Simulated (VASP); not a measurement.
Computed with HSE06 screened hybrid, VASP's PBE PAW potentials (set 64) (plane waves; VASP).

A VASP calculation is set up with these files.

### KPOINTS
```
Automatic mesh
0
Gamma
  1 1 1
```

POSCAR:
```
PSi63
10.9370750
  0.9999999726   0.0000000000   0.0000000000
  0.0000000000   0.9999999726   0.0000000000
  0.0000000000   0.0000000000   0.9999999726
Si P
63 1
Cart
  0.4997583083   0.9995771226   0.9992708387
  0.6254571468   0.1262277938   0.1264057956
  0.7499810562   0.2503222762   0.0002464811
  0.8734295077   0.3745190877   0.1264265072
  0.7498298660   0.0001528750   0.2505573220
  0.8731333941   0.1263358802   0.3744643931
  0.9997079060   0.9997556639   0.9995928988
  0.1255586590   0.1256117857   0.1255664436
  0.2504604204   0.2503121450   0.9986120416
  0.3742580903   0.3741541253   0.1253655314
  0.4996949367   0.4997604989   0.9993302373
  0.6255790293   0.6254626993   0.1257870739
  0.7499513698   0.7498078700   0.9991225661
  0.8742995423   0.8743324173   0.1256170074
  0.2503180985   0.9986441952   0.2503907079
  0.3741704613   0.1251565241   0.3741482507
  0.4988855412   0.2505153455   0.2509430174
  0.6265591874   0.3729106524   0.3731467102
  0.7494384126   0.4999683585   0.2512378338
  0.8741241115   0.6254788546   0.3742790145
  0.4996887679   0.9994581997   0.4995356258
  0.6257230160   0.1253133226   0.6256853761
  0.7495626993   0.2507264894   0.5001358642
  0.8743731126   0.3742177614   0.6256479512
  0.7501370115   0.9988490430   0.7501626144
  0.8743759667   0.1256312470   0.8743438474
  0.9995429541   0.4997946412   0.9992502235
  0.1263845140   0.6254353519   0.1261846328
  0.2505139563   0.7497459876   0.9999357262
  0.3746079489   0.8731892479   0.1262336765
  0.9987345568   0.2502550969   0.2506154098
  0.1254079707   0.3741077785   0.3742865038
  0.2506435000   0.4988809159   0.2507796794
  0.3726324687   0.6267905787   0.3727789148
  0.5000572425   0.7493284648   0.2510826278
  0.6255916945   0.8740204313   0.3743392567
  0.9994681088   0.9997726223   0.4996386096
  0.1266260994   0.1262864115   0.6254393806
  0.2509873420   0.2506396381   0.4987857537
  0.3734242450   0.3729554906   0.6265211185
  0.6267635951   0.6264459229   0.6265155545
  0.7496586855   0.7493818930   0.4990399171
  0.8736202825   0.8732046680   0.6254089268
  0.2505661502   0.0001035414   0.7499773898
  0.3744823937   0.1262964233   0.8732400909
  0.5002921434   0.2505884933   0.7497667489
  0.6256908995   0.3742428849   0.8743125786
  0.7496334958   0.4991556920   0.7497001878
  0.8733008852   0.6254685247   0.8733562011
  0.0001495432   0.7497229247   0.2504414945
  0.1261341030   0.8733231435   0.3745086821
  0.9995502064   0.4997296796   0.4995375436
  0.1258441801   0.6254154154   0.6256343099
  0.2507310604   0.7495513978   0.4999686842
  0.3743910245   0.8739892741   0.6255642806
  0.0004294437   0.2502561599   0.7500240172
  0.1264923538   0.3745505703   0.8732308850
  0.2513095638   0.4999214518   0.7494702894
  0.3743926249   0.6254618878   0.8740442348
  0.4993069364   0.7491399055   0.7495228103
  0.6253903929   0.8731146397   0.8733583498
  0.9992962486   0.7497239303   0.7501267266
  0.1256717069   0.8743203043   0.8743428467
  0.4990789261   0.4995074468   0.4986278234
```

### INCAR
```
SYSTEM = PSi63
PREC = Normal; ENCUT = 400; LREAL = Auto
LASPH = T; ISYM = 0; NELECT = 259.0
EDIFF = 1E-5; NELM = 50; NELMIN = 4
ALGO = Normal
ISMEAR = 0; SIGMA = 0.05
GGA = PE; LHFCALC = T; AEXX = 0.25
HFSCREEN = 0.2; PRECFOCK = Fast
ISPIN = 2; MAGMOM = 64*0.0156; NUPDOWN = 1
ISIF = 0
LWAVE = F; LCHARG = F; LORBIT = 10
```

POTCAR, in this order: Si P (PBE.64 set). Program: vasp_gam. Read from the step before: WAVECAR.

**Question.** What will the output report for the number of irreducible k-points (NKPTS), largest plane-wave count, FFT grid (NGX, NGY, NGZ)?

**Answer.** 
The number of irreducible k-points (NKPTS) comes out as 1. The largest plane-wave count is 11924 and the FFT grid (NGX, NGY, NGZ) comes out as 54 × 54 × 54.

The cell is a supercell with a defect, built from Si (diamond): P_Si, charge -2. The cell's shape comes from a PBE relaxation.
